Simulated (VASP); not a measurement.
For cubic RbCl (space group Fm-3m), PBE GGA, VASP's PBE PAW potentials (set 64) (VASP 6.6.1) gives ε∞ = 2.40, a static ε₀ = 4.63 and a transverse optical mode at 133 cm⁻¹.

Task: Estimate the longitudinal optical frequency at Γ.

Result: By the Lyddane-Sachs-Teller relation, ω_LO = ω_TO √(ε₀/ε∞) = 133 × √(4.63/2.40) = 185 cm⁻¹.

The structure comes from a computed database's RbCl entry; how it stands against other phases isn't given here. The cell was not relaxed at this level and is compressed (computed pressure about 1.9 GPa), which stiffens the transverse mode and lowers ε₀ against the relaxed crystal. The run is one of a series of settings (EDIFF = 1E-8, IBRION = 8, LEPSILON = .TRUE., NSW = 1 against the base run), some of them coarse on purpose.
